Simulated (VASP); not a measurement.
BP (zinc blende): the PBEsol mean ε∞ (DFPT) against the volume, with the cell scaled uniformly; PBEsol's own equilibrium is at 11.552 Å³/atom. VASP (PAW), 520 eV cut-off, 16×16×16 Γ-centred mesh, Gaussian smearing of 0.010 eV, potentials B P.  All rows of the table share these settings. Fit the value as a straight line in ln V.

```json
[
 {"V (Å³/atom)": "10.165", "PBEsol mean ε∞ (DFPT)": "9.33"},
 {"V (Å³/atom)": "10.512", "PBEsol mean ε∞ (DFPT)": "9.33"},
 {"V (Å³/atom)": "10.858", "PBEsol mean ε∞ (DFPT)": "9.32"},
 {"V (Å³/atom)": "11.205", "PBEsol mean ε∞ (DFPT)": "9.33"},
 {"V (Å³/atom)": "11.552", "PBEsol mean ε∞ (DFPT)": "9.34"},
 {"V (Å³/atom)": "11.898", "PBEsol mean ε∞ (DFPT)": "9.35"}
]
```

Question: Fit the rows as the text says and predict the value at 12.245.

Answer: The slope against ln V is 0.12, but the rows differ from each other by less than a change of mesh may shift the value (see below), so neither the size nor the sign of the slope is settled. The rows show only that ε∞ hardly changes with volume here. The line misses the rows by up to 0.01 and gives 9.35 at 12.245. A run there gave 9.40, +0.05 from the line, but on a coarser 12×12×12 mesh, so the difference may come from the mesh and doesn't show that the form fails.

Left out are failed runs and those whose mesh is unfit for this quantity.

The compound is BP in the zinc blende structure.
